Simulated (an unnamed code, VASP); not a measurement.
# PtSeS in two plane-wave programs, part 3 of 3

One calculation is typed for both programs; each brings its own data sets. How far apart do they land? The cell is taken from a series of runs on this material, whose earlier steps may have relaxed, scaled, displaced or heated it; both programs get it as it stands.

VASP 6.6.1 and the unnamed code.

So far: Set-up; the unnamed code: zone-centre phonons, PBEsol, pair 1; VASP: zone-centre phonons, PBEsol, pair 1; Side by side.

### Step 5. The unnamed code: zone-centre phonons, PBEsol, pair 2

Level of this step: the unnamed code beside VASP: Kohn-Sham DFT, plane waves, PBEsol (unnamed code).

Second derivatives magnify differences that forces hide, and they need a tight electronic threshold.

The cell is taken from a series of runs on this material, whose earlier steps may have relaxed, scaled, displaced or heated it; both programs get it as it stands.

File input.yaml:

```yaml
crystal:
  lattice:
    - [3.6521414774, 0.0, 0.0]
    - [-1.8260707387, 3.1315319779, 0.0]
    - [0.0, 0.0, 30.0]
  atoms:
    - { symbol: Pt, position: [9.76617e-05, 0.0001953234, 0.3336814446] }
    - { symbol: S, position: [0.3343348326, 0.6686696652, 0.3730991229] }
    - { symbol: Se, position: [0.6655675057, 0.3311350114, 0.2898860993] }
  periodic: [true, true, false]
kpoints:
  mp_grid: { grid: [9, 9, 1] }
hamiltonian:
  xc: pbesol
  pseudopotentials: { kind: paw, paw: { folder: soft_1 }, xc_functional: pbe }
scf:
  occupations: { method: fixed }
output:
  eigenvalues: true
phonons:
  method: dfpt
```

Command:

```console
$ dft run input.yaml --threads 4 --pin off --max-ram 16384MiB --backend cpu --events-out ev --progress --plain --runs-dir out
```

Numbers of over 12 decimals in the logs are rounded to 6 here.

What it wrote:

```text
zone centre: on kpoints.mp_grid the ground state, and the responses unless they are solved on pairs of k-points, stand on 25 of the mesh's 81 k-points, reduced under 2 symmetry operations, with k and −k counted as one. Each operation leaves every solved displacement unchanged or reverses it
[...]
Crystal: 3 atoms, lattice volume = 343.104 Å³
[...]
k-point 2: bands = [... 16 lower, -8.1223, -6.4628, -6.3709, -6.0474, -4.4750, -3.3040, -0.1691, 0.0982]
  k-point 24: bands = [... 16 lower, -8.2949, -7.6392, -7.2965, -6.1988, -4.3103, -3.6971, 0.4342, 1.0171]
[...]
ASR residual: 4.871e-5 → 0.000e0 eV/Å²; symmetrization residual: 1.344e-5 eV/Å²
  ASR residual per site (eV/Å²): 3.99e-5 2.73e-5 4.87e-5
  Γ frequencies (cm⁻¹): 0.00 0.00 0.00 207.54 208.72 223.63 290.17 293.64 318.07
[...]
[key lines of the parts left out:]
SCF converged after 14 iterations
Free energy (F): -18695.597618 eV
Fermi energy:    -5.969305 eV
```

It took 70 s on 4 threads of Arm Neoverse V2, shared host; peak memory 1.2 GiB.

### Step 6. VASP: zone-centre phonons, PBEsol, pair 2

The same cell, functional and mesh now go to VASP, with its own data sets.

File INCAR:

```
SYSTEM = PtSeS
PREC = Accurate
ENCUT = 500
EDIFF = 1E-08
NELM = 120
ISMEAR = 0
SIGMA = 0.01
LREAL = .FALSE.
ALGO = Normal
GGA = PS
NBANDS = 17
LASPH = .TRUE.
LORBIT = 11
LWAVE = .FALSE.
LCHARG = .FALSE.
ISIF = 2
IBRION = 8
GGA_COMPAT = .FALSE.
EFERMI = MIDGAP
NELMDL = -8
KPAR = 2
```

File POSCAR:

```
PtSeS
1.0
    3.6521414774      0.0000000000      0.0000000000
   -1.8260707387      3.1315319779      0.0000000000
    0.0000000000      0.0000000000     30.0000000000
Pt S Se
1 1 1
Direct
    0.0000976617      0.0001953234      0.3336814446
    0.3343348326      0.6686696652      0.3730991229
    0.6655675057      0.3311350114      0.2898860993
```

File KPOINTS:

```
Automatic mesh
0
Gamma
9 9 1
0 0 0
```

The projector-augmented-wave data sets are Pt, S and Se (PBE family, release 64).

Command:

```console
$ mpirun -np 2 vasp_std
```

What it wrote:

```text
[banner, memory and clock lines left out]
running    2 mpi-ranks, on    1 nodes
[...]
[... a notice as in an earlier step ...]

 LDA part: xc-table for (Slater+PW92), standard interpolation
 POSCAR, INCAR and KPOINTS ok, starting setup
[...]
entering main loop
       N       E                     dE             d eps       ncg     rms          rms(c)
DAV:   1     0.176621091676E+03    0.17662E+03   -0.66741E+03   850   0.874E+02
DAV:   2     0.258557008340E+01   -0.17404E+03   -0.16574E+03  1440   0.162E+02
DAV:   3    -0.171369946486E+02   -0.19723E+02   -0.19630E+02  1073   0.700E+01
DAV:   4    -0.174660392458E+02   -0.32904E+00   -0.32851E+00  1181   0.108E+01
[...]
DAV:  30    -0.163045006370E+02   -0.21046E-07    0.23162E-10   870   0.433E-05    0.134E-05
DAV:  31    -0.163045006479E+02   -0.10924E-07    0.36243E-10   892   0.201E-05    0.970E-06
DAV:  32    -0.163045006513E+02   -0.34038E-08    0.40051E-10   942   0.971E-06
   1 F= -.16304501E+02 E0= -.16304501E+02  d E =0.000000E+00
[...]
RMM:  12    -0.742318061143E-01   -0.16290E-07   -0.36776E-08  1618   0.502E-05    0.298E-06
RMM:  13    -0.742318128905E-01   -0.67762E-08    0.13941E-07  1547   0.465E-05    0.100E-06
RMM:  14    -0.742318168801E-01   -0.39895E-08    0.91855E-08  1537   0.446E-05    0.509E-07
 first order change of Fermi-energy  -0.33660E+00
 force on displaced ion       3 direction 2 :  -0.000  -9.549  -0.031
 Linear response progress:
  Degree of freedom:   9/  9
       N       E                     dE             d eps       ncg     rms          rms(c)
RMM:   1    -0.117658308899E+00   -0.11766E+00    0.52398E-02  1969   0.144E+00
RMM:   2    -0.116859585650E+00    0.79872E-03   -0.21172E-03  1364   0.249E-01    0.178E-01
RMM:   3    -0.116648383994E+00    0.21120E-03   -0.18208E-04  1543   0.659E-02    0.112E-01
RMM:   4    -0.116575458879E+00    0.72925E-04   -0.14576E-04  1548   0.582E-02    0.322E-02
[...]
RMM:  15    -0.116598176999E+00   -0.36284E-07    0.28686E-08  1659   0.104E-04    0.110E-05
RMM:  16    -0.116598220904E+00   -0.43905E-07   -0.74456E-08  1659   0.766E-05    0.497E-06
RMM:  17    -0.116598226842E+00   -0.59382E-08   -0.52529E-08  1628   0.501E-05    0.376E-06
 first order change of Fermi-energy  -0.28840E+00
 force on displaced ion       3 direction 3 :   0.000  -0.036 -10.872
 Linear response finished
```

OUTCAR, selected parts (step 6):

```text
  Total       -0.6070346     -0.1937341     -0.0272881      0.0000000     -0.0000566      0.0000000
  in kB       -2.8346428     -0.9046714     -0.1274259      0.0000000     -0.0002644      0.0000000
  external PRESSURE =      -1.2889134 kB  Pullay stress =       0.0000000 kB

 POSITION                                       TOTAL-FORCE (eV/Angst)
 -----------------------------------------------------------------------------------
      0.00000      0.00061     10.01044         0.000000      0.000220      0.023662
      0.00000      2.09396     11.19297        -0.000000     -0.000186     -0.014378
      1.82607      1.03696      8.69658         0.000000     -0.000034     -0.009284
 -----------------------------------------------------------------------------------
    total drift:                               -0.000000     -0.000050     -0.000025

[... 2 further parts left out ...]
```

### Step 7. Comparison

What differs besides the data sets and the points named for the pairs above, as far as they apply: the data sets hold 40 valence electrons in the unnamed code (on its PAW soft_1 files) and 22 in VASP. Total energies have different zeros and are not compared.

The two programs side by side:

```csv
quantity,unnamed code,VASP,difference
optical mode 1 (cm⁻¹),207.5,208.2,-0.31 %
optical mode 2 (cm⁻¹),208.7,209.4,-0.32 %
optical mode 3 (cm⁻¹),223.6,224.6,-0.41 %
optical mode 4 (cm⁻¹),290.2,290.2,+0.00 %
optical mode 5 (cm⁻¹),293.6,293.7,-0.01 %
optical mode 6 (cm⁻¹),318.1,318.3,-0.09 %
```

Modes are paired by rising frequency, not by their patterns, so a pair may set unlike modes beside each other; they are those without the splitting of longitudinal modes. Where the cell holds vacuum, a pressure given here is an average over it and none of the material.

### Step 8. VASP: zone-centre phonons, PBEsol, pair 3

Second derivatives magnify differences that forces hide, and they need a tight electronic threshold.

INCAR is that of step 6.

File POSCAR:

```
PtSeS
1.0
    3.6159816608      0.0000000000      0.0000000000
   -1.8079908304      3.1628472976      0.0000000000
    0.0000000000      0.0000000000     30.0000000000
Pt S Se
1 1 1
Direct
    0.9999011629      0.9998023259      0.3336814839
    0.3323454280      0.6646908560      0.3730991071
    0.6677534090      0.3355068181      0.2898860756
```

KPOINTS is that of step 6.

Command:

```console
$ mpirun -np 2 vasp_std
```

What it wrote:

```text
[... set-up lines as in an earlier step ...]
 entering main loop
       N       E                     dE             d eps       ncg     rms          rms(c)
DAV:   1     0.175697189253E+03    0.17570E+03   -0.67573E+03   850   0.879E+02
DAV:   2     0.282770454352E+01   -0.17287E+03   -0.16375E+03  1466   0.161E+02
DAV:   3    -0.171469024428E+02   -0.19975E+02   -0.19821E+02  1110   0.700E+01
DAV:   4    -0.174667868939E+02   -0.31988E+00   -0.31935E+00  1159   0.107E+01
[...]
DAV:  30    -0.163044993704E+02   -0.20675E-07    0.20674E-10   865   0.494E-05    0.182E-05
DAV:  31    -0.163044993821E+02   -0.11725E-07    0.36395E-10   892   0.217E-05    0.107E-05
DAV:  32    -0.163044993854E+02   -0.32862E-08    0.39887E-10   953   0.997E-06
   1 F= -.16304499E+02 E0= -.16304499E+02  d E =0.000000E+00
 Linear response reoptimize wavefunctions to high precision
DAV:   1    -0.163044993888E+02   -0.33999E-08    0.40135E-10   847   0.110E-05
DAV:   2    -0.163044993888E+02    0.20918E-10    0.41890E-10   973   0.234E-06
 Linear response DOF=           9
 Linear response progress:
[...]
RMM:   9    -0.744521326497E-01    0.86036E-07    0.31711E-08  1565   0.152E-04    0.365E-05
RMM:  10    -0.744520985237E-01    0.34126E-07    0.32028E-08  1505   0.979E-05    0.909E-06
RMM:  11    -0.744521037745E-01   -0.52508E-08    0.27320E-08  1597   0.593E-05    0.413E-06
 first order change of Fermi-energy   0.63664E+00
 force on displaced ion       3 direction 2 :   0.000  -9.436   0.035
 Linear response progress:
  Degree of freedom:   9/  9
       N       E                     dE             d eps       ncg     rms          rms(c)
RMM:   1    -0.117655801553E+00   -0.11766E+00    0.52429E-02  1971   0.144E+00
RMM:   2    -0.116859615357E+00    0.79619E-03   -0.21137E-03  1367   0.249E-01    0.178E-01
RMM:   3    -0.116648397911E+00    0.21122E-03   -0.18165E-04  1542   0.659E-02    0.112E-01
RMM:   4    -0.116575428567E+00    0.72969E-04   -0.14545E-04  1549   0.582E-02    0.322E-02
[...]
RMM:  15    -0.116598211435E+00   -0.38982E-07   -0.94047E-08  1658   0.982E-05    0.106E-05
RMM:  16    -0.116598253376E+00   -0.41941E-07   -0.31285E-08  1658   0.762E-05    0.481E-06
RMM:  17    -0.116598260464E+00   -0.70884E-08    0.33329E-08  1634   0.490E-05    0.386E-06
 first order change of Fermi-energy  -0.28178E+00
 force on displaced ion       3 direction 3 :   0.000   0.032 -10.871
 Linear response finished
```

From OUTCAR (step 8):

```text
  Total       -0.1936997     -0.6069590     -0.0272660      0.0000000      0.0000275      0.0000000
  in kB       -0.9045109     -2.8342895     -0.1273230      0.0000000      0.0001283      0.0000000
  external PRESSURE =      -1.2887078 kB  Pullay stress =       0.0000000 kB

 POSITION                                       TOTAL-FORCE (eV/Angst)
 -----------------------------------------------------------------------------------
      1.80799      3.16222     10.01044         0.000000     -0.000234      0.023626
     -0.00000      2.10232     11.19297        -0.000000      0.000159     -0.014381
      1.80799      1.06116      8.69658         0.000000      0.000076     -0.009244
 -----------------------------------------------------------------------------------
    total drift:                               -0.000000      0.000071      0.000000

[... 1 part as in an earlier step ...]

[... 1 further part left out ...]
```

### Step 9. The unnamed code: zone-centre phonons, PBEsol, pair 3

The same cell, functional and mesh now go to the unnamed code, which takes its cutoff from its data sets.

The cell is taken from a series of runs on this material, whose earlier steps may have relaxed, scaled, displaced or heated it; both programs get it as it stands.

input.yaml, the sections that differ from step 5:

```yaml
crystal:
  lattice:
    - [3.6159816608, 0.0, 0.0]
    - [-1.8079908304, 3.1628472976, 0.0]
    - [0.0, 0.0, 30.0]
  atoms:
    - { symbol: Pt, position: [-9.88371e-05, -0.0001976741, 0.3336814839] }
    - { symbol: S, position: [0.332345428, 0.664690856, 0.3730991071] }
    - { symbol: Se, position: [0.6677534091, 0.3355068181, 0.2898860756] }
  periodic: [true, true, false]
# kpoints, hamiltonian, scf, output, phonons: as in step 5
```

Command:

```console
$ dft run input.yaml --threads 4 --pin off --max-ram 16384MiB --backend cpu --events-out ev --progress --plain --runs-dir out
```

What it wrote:

```text
[...]
Crystal: 3 atoms, lattice volume = 343.104 Å³
Basis set: ecut = 420 eV, 6625 PW (Γ), exchange–correlation on 50×50×432 points (8 copies of the dense FFT grid, shifted against one another)
Bands: 24, of which v1, the nominal top of the filled ones, is band 20 counted from 1 (19 counted from 0)
Symmetry: 2 space group operations
k-points: 25 of 81 (time reversal used)
[...]
k-point 2: bands = [... 16 lower, -8.1594, -6.4775, -6.3103, -6.0876, -4.4916, -3.2890, -0.1793, 0.1283]
  k-point 24: bands = [... 16 lower, -8.2205, -7.6800, -7.2980, -6.1855, -4.3343, -3.6322, 0.3551, 1.0073]
[...]
ASR residual: 2.602e-4 → 0.000e0 eV/Å²; symmetrization residual: 1.336e-5 eV/Å²
  ASR residual per site (eV/Å²): 2.60e-4 6.47e-5 1.54e-4
  Γ frequencies (cm⁻¹): 0.00 0.00 0.00 207.56 208.70 223.63 290.18 293.63 318.06
[...]
[key lines of the parts left out:]
SCF converged after 13 iterations
Free energy (F): -18695.597623 eV
Fermi energy:    -5.962598 eV
```

The job ended after 74 s (4 threads of Arm Neoverse V2, shared host; peak memory 1.2 GiB).

### Step 10. Comparison

What differs besides the data sets and the points named for the pairs above, as far as they apply: the data sets hold 40 valence electrons in the unnamed code (on its PAW soft_1 files) and 22 in VASP. Total energies have different zeros and are not compared.

Compared:

| quantity | unnamed code | VASP | difference |
| --- | --- | --- | --- |
| optical mode 1 (cm⁻¹) | 207.6 | 208.2 | -0.30 % |
| optical mode 2 (cm⁻¹) | 208.7 | 209.4 | -0.32 % |
| optical mode 3 (cm⁻¹) | 223.6 | 224.5 | -0.41 % |
| optical mode 4 (cm⁻¹) | 290.2 | 290.2 | -0.01 % |
| optical mode 5 (cm⁻¹) | 293.6 | 293.6 | +0.00 % |
| optical mode 6 (cm⁻¹) | 318.1 | 318.3 | -0.09 % |

Modes are paired by rising frequency, not by their patterns, so a pair may set unlike modes beside each other; they are those without the splitting of longitudinal modes. Where the cell holds vacuum, a pressure given here is an average over it and none of the material.

### Step 11. What came out

| Item | Value |
| --- | --- |
| r.m.s. difference of the optical zone-centre modes, each program's sorted by frequency (zone-centre phonons, PBEsol, pair 1) | 0.57 cm⁻¹ |
| r.m.s. difference of the optical zone-centre modes, each program's sorted by frequency (zone-centre phonons, PBEsol, pair 2) | 0.54 cm⁻¹ |
| r.m.s. difference of the optical zone-centre modes, each program's sorted by frequency (zone-centre phonons, PBEsol, pair 3) | 0.54 cm⁻¹ |

What this shows: The r.m.s. difference of the optical zone-centre modes, each program's sorted by frequency is 0.57 cm⁻¹ (zone-centre phonons, PBEsol, pair 1). The data sets hold unlike numbers of valence electrons (40 in the unnamed code and 22 in VASP), so part of the differences may come from the potentials. How closely two codes agree says nothing of how well the functional describes the real material.

[Lines on the potential files, build, host, timing and source positions are cut from VASP's logs without a mark.]

[Logs are printed without paths, hosts, clocks, repeated set-up lines and the standing remarks that a program may print on its own settings, such as how far it seeks lower states.]

[Hosts, paths, dates, database ids (printed as entryN), source tags and the programs' standing remarks are cut or masked in the printed files.]

[VASP runs that did not converge can be left out without a line of their own.]
